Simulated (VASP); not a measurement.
# RbPO3 (Pm-3m) in VASP: a series of runs

Runs on RbPO3. Level: PBEsol. Tasks: single point.

Program: VASP 6.6.1. These are calculated values, not measurements. Logs are shortened: lines on timing, memory, paths and dates and some standing lists are left out, and cuts for length are marked.

## 1. The cell of the first run

The structure is cubic, space group Pm-3m (No. 221). The conventional cell has a = 3.677 Å, b = 3.677 Å, c = 3.677 Å, α = 90.00°, β = 90.00°, γ = 90.00°. Within 3.4 Å of Rb (site symmetry m-3m) lie 12 O at 2.60 Å and 8 P at 3.18 Å. P (site symmetry m-3m) has 6 O at 1.84 Å within 2.4 Å. Within 2.4 Å of O (site symmetry 4/mmm) lie 2 P at 1.84 Å.

## 2. Single point, PBEsol

Contents of INCAR:

```
SYSTEM = RbPO3
  PREC = Accurate
  ENCUT = 600
  EDIFF = 1E-6
  ISMEAR = 1
  SIGMA = 0.02
  LREAL = .False.
  LASPH = .True.
  NELM = 120
  ALGO = Normal
  ISIF = 2
  LWAVE = .False.
  LCHARG = .False.
  GGA = PS
  NBANDS = 24
  GGA_COMPAT = .False.
```

Contents of KPOINTS:

```
regular mesh
0
Gamma
  5 5 5
  0 0 0
```

Contents of POSCAR:

```
RbPO3
1.0
    3.6770507754      0.0000000000      0.0000000000
    0.0000000000      3.6770507754      0.0000000000
    0.0000000000      0.0000000000      3.6770507754
Rb P O
1 1 3
Direct
    0.0000000000      0.0000000000      0.0000000000
    0.5000000000      0.5000000000      0.5000000000
    0.5000000000      0.5000000000      0.0000000000
    0.0000000000      0.5000000000      0.5000000000
    0.5000000000      0.0000000000      0.5000000000
```

Potentials or basis: VASP PAW PBE potentials, release 64 (Rb_sv, P, O).

The run is started by

```bash
cat potpaw_PBE.64/Rb_sv/POTCAR potpaw_PBE.64/P/POTCAR potpaw_PBE.64/O/POTCAR > POTCAR
mpirun -np 1 vasp_std > vasp.out
```

OUTCAR:

```text
SYSTEM = RbPO3
   PREC = Accurate
   ENCUT = 600
   EDIFF = 1E-6
   ISMEAR = 1
   LREAL = .False.
   LASPH = .True.
   NELM = 120
   ISIF = 2
   GGA = PS

 ion  position               nearest neighbor table
   1  0.000  0.000  0.000-   3 2.60   4 2.60   5 2.60   4 2.60   5 2.60   3 2.60   4 2.60   4 2.60
                             3 2.60   5 2.60   5 2.60   3 2.60   2 3.18   2 3.18   2 3.18   2 3.18
   2  0.500  0.500  0.500-   3 1.84   4 1.84   5 1.84   3 1.84   5 1.84   4 1.84   1 3.18   1 3.18
                             1 3.18   1 3.18   1 3.18   1 3.18   1 3.18   1 3.18
   3  0.500  0.500  0.000-   2 1.84   2 1.84   1 2.60   1 2.60   1 2.60   1 2.60
   4  0.000  0.500  0.500-   2 1.84   2 1.84   1 2.60   1 2.60   1 2.60   1 2.60
   5  0.500  0.000  0.500-   2 1.84   2 1.84   1 2.60   1 2.60   1 2.60   1 2.60

  LATTYP: Found a simple cubic cell.
 ALAT       =     3.6770507754

  Lattice vectors:

 A1 = (   3.6770507754,   0.0000000000,   0.0000000000)
 A2 = (   0.0000000000,   3.6770507754,   0.0000000000)
 A3 = (   0.0000000000,   0.0000000000,   3.6770507754)

Analysis of symmetry for initial positions (statically):
=====================================================================
 Subroutine PRICEL returns:
 Original cell was already a primitive cell.

 Routine SETGRP: Setting up the symmetry group for a
 simple cubic supercell.

 Subroutine GETGRP returns: Found 48 space group operations
 (whereof 48 operations were pure point group operations)
 out of a pool of 48 trial point group operations.

The static configuration has the point symmetry O_h .

Analysis of symmetry for dynamics (positions and initial velocities):
=====================================================================
 Subroutine PRICEL returns:
 Original cell was already a primitive cell.

 Routine SETGRP: Setting up the symmetry group for a
 simple cubic supercell.

 Subroutine GETGRP returns: Found 48 space group operations
 (whereof 48 operations were pure point group operations)
 out of a pool of 48 trial point group operations.

The dynamic configuration has the point symmetry O_h .

 Subroutine INISYM returns: Found 48 space group operations
 (whereof 48 operations are pure point group operations),
 and found     1 'primitive' translations

----------------------------------------------------------------------------------------

                                     Primitive cell

  volume of cell :      49.7163

  direct lattice vectors                    reciprocal lattice vectors
     3.677050775  0.000000000  0.000000000     0.271957082  0.000000000  0.000000000
     0.000000000  3.677050775  0.000000000     0.000000000  0.271957082  0.000000000
     0.000000000  0.000000000  3.677050775     0.000000000  0.000000000  0.271957082

  length of vectors
     3.677050775  3.677050775  3.677050775     0.271957082  0.271957082  0.271957082

  position of ions in fractional coordinates (direct lattice)
     0.000000000  0.000000000  0.000000000
     0.500000000  0.500000000  0.500000000
     0.500000000  0.500000000  0.000000000
     0.000000000  0.500000000  0.500000000
     0.500000000  0.000000000  0.500000000

  ion indices of the primitive-cell ions
   primitive index   ion index
                 1           1
                 2           2
                 3           3
                 4           4
                 5           5

----------------------------------------------------------------------------------------

 KPOINTS: regular mesh

Automatic generation of k-mesh.
 Grid dimensions read from file:
 generate k-points for:    5    5    5

 Generating k-lattice:

  Cartesian coordinates                     Fractional coordinates (reciprocal lattice)
     0.054391416  0.000000000  0.000000000     0.200000000  0.000000000  0.000000000
     0.000000000  0.054391416  0.000000000     0.000000000  0.200000000  0.000000000
     0.000000000  0.000000000  0.054391416     0.000000000  0.000000000  0.200000000

  Length of vectors
     0.054391416  0.054391416  0.054391416

  Shift w.r.t. Gamma in fractional coordinates (k-lattice)
     0.000000000  0.000000000  0.000000000

 Subroutine IBZKPT returns following result:
 ===========================================

 Found     10 irreducible k-points:

 Following reciprocal coordinates:
            Coordinates               Weight
  0.000000  0.000000  0.000000      1.000000
  0.200000  0.000000  0.000000      6.000000
  0.400000  0.000000  0.000000      6.000000
  0.200000  0.200000  0.000000     12.000000
  0.400000  0.200000  0.000000     24.000000
  0.400000  0.400000  0.000000     12.000000
  0.200000  0.200000  0.200000      8.000000
  0.400000  0.200000  0.200000     24.000000
  0.400000  0.400000  0.200000     24.000000
  0.400000  0.400000  0.400000      8.000000
   k-points           NKPTS =     10   k-points in BZ     NKDIM =     10   number of bands    NBANDS=     24
   number of dos      NEDOS =    301   number of ions     NIONS =      5
   total plane-waves  NPLWV =  27000
   dimension x,y,z NGX =    30 NGY =   30 NGZ =   30
   dimension x,y,z NGXF=    60 NGYF=   60 NGZF=   60
   ions per type =               1   1   3
   NGX,Y,Z   is equivalent  to a cutoff of  13.56, 13.56, 13.56 a.u.
   NGXF,Y,Z  is equivalent  to a cutoff of  27.13, 27.13, 27.13 a.u.
 SYSTEM =  RbPO3
   PREC   = accura    normal or accurate (medium, high low for compatibility)
   ISTART =      0    job   : 0-new  1-cont  2-samecut
   ICHARG =      2    charge: 1-file 2-atom 10-const
   ISPIN  =      1    spin polarized calculation?
   LNONCOLLINEAR =      F non collinear calculations
   LSORBIT =      F    spin-orbit coupling
   LASPH  =      T    aspherical Exc in radial PAW
   ENCUT  =  600.0 eV  44.10 Ry    6.64 a.u.   7.34  7.34  7.34*2*pi/ulx,y,z
   NELM   =    120;   NELMIN=  2; NELMDL= -5     # of ELM steps
   EDIFF  = 0.1E-05   stopping-criterion for ELM
   LREAL  =      F    real-space projection
   EDIFFG = 0.1E-04   stopping-criterion for IOM
   NSW    =      0    number of steps for IOM
   IBRION =     -1    ionic relax: 0-MD 1-quasi-New 2-CG
   NFREE  =      0    steps in history (QN), initial steepest desc. (CG)
   ISIF   =      2    stress and relaxation
   ISYM   =      2    0-nonsym 1-usesym 2-fastsym
   POTIM  = 0.5000    time-step for ionic-motion
   TEBEG  =    0.0;   TEEND  =   0.0 temperature during run
   PSTRESS=    0.0 pullay stress
   NELECT =      32.0000    total number of electrons
   NUPDOWN=      -1.0000    fix difference up-down
   EMIN   =  10.00;   EMAX   =-10.00  energy-range for DOS
   EFERMI =   0.00;   METHOD = LEGACY
   ISMEAR =     1;   SIGMA  =   0.02  broadening in eV -4-tet -1-fermi 0-gaus
   EFERMI_NEDOS =   21; number of points for ismear=-14 and -15
   IALGO  =     38    algorithm
   IMIX   =      4    mixing-type and parameters
     AMIX     =   0.40;   BMIX     =  1.00
     AMIX_MAG =   1.60;   BMIX_MAG =  1.00
  volume/ion in A,a.u.               =       9.94        67.10
  Fermi-wavevector in a.u.,A,eV,Ry     =   1.413487  2.671103 27.183704  1.997946
  Thomas-Fermi vector in A             =   2.535128
   LORBIT       =      0    0 simple, 1 ext, 2 COOP (PROOUT), +10 PAW based schemes
   GGA     = PS    functional components
   LHFCALC =     F    Hartree Fock is set to
   AEXX    =    0.0000 exact exchange contribution
   IVDW    =     0    specifies the selected vdW correction
   LEPSILON=     F    determine dielectric tensor
   LRPA    =     F    only Hartree local field effects (RPA)
 non-spin polarized calculation
 Methfessel and Paxton  Order N= 1 SIGMA  =   0.02
  energy-cutoff  :      600.00
  volume of cell :       49.72
 maximum number of plane-waves:      1679
 NGX is ok and might be reduce to    30
   NGX = 15   NGY = 15   NGZ = 15

 number of electron      31.9999977 magnetization

 Free energy of the ion-electron system (eV)
  ---------------------------------------------------
  ext. energy  EPLUGINS =         0.00000000
  ---------------------------------------------------
  free energy    TOTEN  =       -28.33919320 eV

  energy without entropy =      -28.33910430  energy(sigma->0) =      -28.33916357

 E-fermi :   4.4713     XC(G=0): -12.1858

 val. band max:        4.4317291647   @ k =   0.2000   0.0000   0.0000
 cond. band min:       4.4817233128   @ k =   0.4000   0.4000   0.4000
 fundamental gap:      0.0499941481
 Fermi energy:         4.4713029595

 k-point     1 :       0.0000    0.0000    0.0000
  band No.  band energies     occupation
      1     -18.9229      2.00000
      2     -15.2953      2.00000
      3     -12.2794      2.00000
      4     -12.2794      2.00000
      5      -4.6508      2.00000
      6      -4.6508      2.00000
[... 16 lines left out ...]
     23      15.4092      0.00000
     24      16.9372      0.00000

 k-point     2 :       0.2000    0.0000    0.0000
  band No.  band energies     occupation
      1     -18.7553      2.00000
      2     -15.3415      2.00000
      3     -12.6852      2.00000
      4     -12.2602      2.00000
      5      -4.3900      2.00000
      6      -4.3900      2.00000
[... 16 lines left out ...]
     23      15.1219      0.00000
     24      16.3652      0.00000

 k-point     3 :       0.4000    0.0000    0.0000
  band No.  band energies     occupation
      1     -18.4290      2.00000
      2     -15.5104      2.00000
      3     -13.2215      2.00000
      4     -12.2288      2.00000
      5      -3.8608      2.00000
      6      -3.7224      2.00000
[... 16 lines left out ...]
     23      15.6484      0.00000
     24      17.3687      0.00000
[... 136 lines left out ...]
 k-point     9 :       0.4000    0.4000    0.2000
  band No.  band energies     occupation
      1     -18.1209      2.00000
      2     -14.5147      2.00000
      3     -13.5100      2.00000
      4     -13.2397      2.00000
      5      -7.5232      2.00000
      6      -3.5611      2.00000
[... 16 lines left out ...]
     23      16.9519      0.00000
     24      17.6367      0.00000

 k-point    10 :       0.4000    0.4000    0.4000
  band No.  band energies     occupation
      1     -18.0363      2.00000
      2     -13.9866      2.00000
      3     -13.4102      2.00000
      4     -13.4102      2.00000
      5      -8.8616      2.00000
      6      -4.1441      2.00000
[... 16 lines left out ...]
     23      16.8431      0.00000
     24      19.0794      0.00000

------------------------ aborting loop because EDIFF is reached ----------------------------------------

  FORCE on cell =-STRESS in cart. coord.  units (eV):
  Direction    XX          YY          ZZ          XY          YZ          ZX
  --------------------------------------------------------------------------------------
  -------------------------------------------------------------------------------------
  Total        0.1365565      0.1365565      0.1365565      0.0000000      0.0000000     -0.0000000
  in kB        4.4007243      4.4007243      4.4007243      0.0000000      0.0000000     -0.0000000
  external PRESSURE =       4.4007243 kB  Pullay stress =       0.0000000 kB

 VOLUME and BASIS-vectors are now :
 -----------------------------------------------------------------------------
  energy-cutoff  :      600.00
  volume of cell :       49.72
      direct lattice vectors                 reciprocal lattice vectors
     3.677050775  0.000000000  0.000000000     0.271957082  0.000000000  0.000000000
     0.000000000  3.677050775  0.000000000     0.000000000  0.271957082  0.000000000
     0.000000000  0.000000000  3.677050775     0.000000000  0.000000000  0.271957082

 POSITION                                       TOTAL-FORCE (eV/Angst)
 -----------------------------------------------------------------------------------
      0.00000      0.00000      0.00000         0.000000      0.000000      0.000000
      1.83853      1.83853      1.83853         0.000000      0.000000      0.000000
      1.83853      1.83853      0.00000         0.000000      0.000000      0.000000
      0.00000      1.83853      1.83853         0.000000      0.000000      0.000000
      1.83853      0.00000      1.83853         0.000000      0.000000      0.000000
 -----------------------------------------------------------------------------------
    total drift:                                0.000000      0.000000     -0.000000

  FREE ENERGIE OF THE ION-ELECTRON SYSTEM (eV)
  ---------------------------------------------------
  free  energy   TOTEN  =       -28.3391932006 eV

  energy  without entropy=      -28.3391042990  energy(sigma->0) =      -28.33916357
```

It took 28 s on 1 thread of Intel Xeon 8259CL, shared host; peak memory 0.17 GiB.

Results:

| Quantity | Value |
| --- | --- |
| Free energy | -28.3392 eV |
| Pressure | 0.4 GPa |
| Band gap on the k mesh | zero (band 16 reaches 4.48 eV, above the bottom of band 17 at 4.34 eV) |

Caveat: the PAW data sets were made with another functional, which shifts forces and pressure a little.

## 3. Single point, PBEsol

This run uses another cell than the first one, of 10.11 Å³/atom, 1.017 times its volume.

Contents of INCAR:

```
SYSTEM = RbPO3
PREC     = Accurate       ! precision mode
ENCUT    = 600            ! plane-wave cutoff, eV
EDIFF    = 1E-6           ! SCF threshold, eV
ISMEAR   = 1              ! smearing method
SIGMA    = 0.02           ! smearing width, eV
LREAL    = .FALSE.        ! projectors in reciprocal space
LASPH    = .TRUE.         ! aspherical terms in the spheres
NELM     = 120            ! most SCF steps
ALGO     = Normal         ! electronic algorithm
ISIF     = 2              ! what is computed and relaxed
LWAVE    = .FALSE.        ! write WAVECAR
LCHARG   = .FALSE.        ! write CHGCAR
GGA      = PS             ! functional
NBANDS   = 24             ! bands
GGA_COMPAT= .FALSE.
```

Contents of KPOINTS:

```
regular mesh
0
G
  5 5 5
  0 0 0
```

POSCAR, as its differences from that of step 2:

```diff
@@ -2,5 +2,5 @@
 1.0
-    3.6770507754      0.0000000000      0.0000000000
-    0.0000000000      3.6770507754      0.0000000000
-    0.0000000000      0.0000000000      3.6770507754
+    3.6972851104      0.0000000000      0.0000000000
+    0.0000000000      3.6972851104      0.0000000000
+    0.0000000000      0.0000000000      3.6972851104
 Rb P O
```

Potentials or basis: VASP PAW PBE potentials, release 64 (Rb_sv, P, O).

The run is started by

```bash
cat potpaw_PBE.64/Rb_sv/POTCAR potpaw_PBE.64/P/POTCAR potpaw_PBE.64/O/POTCAR > POTCAR
mpirun -np 1 vasp_std > vasp.out
```

Wall time 34 s (1 thread of Intel Xeon 8259CL, shared host); peak memory 0.17 GiB.

The run converged. Its results:

```yaml
Free_energy: -28.3367 eV
Pressure: -2.2 GPa
Band_gap_on_the_k_mesh: zero (band 16 reaches 4.31 eV, above the bottom of band 17 at 4.14 eV)
```

Levels at points of the mesh, in eV from the Fermi level:
```csv
k point,band 12,band 13,band 14,band 15,band 16,band 17,band 18,band 19,band 20,band 21
"(0.00, 0.00, 0.00)",-1.21,-1.21,-1.21,-0.16,-0.16,-0.16,8.41,8.41,9.09,9.09
```

Caveat: the PAW data sets were made with another functional, which shifts forces and pressure a little.

[end of part 1 of 2]
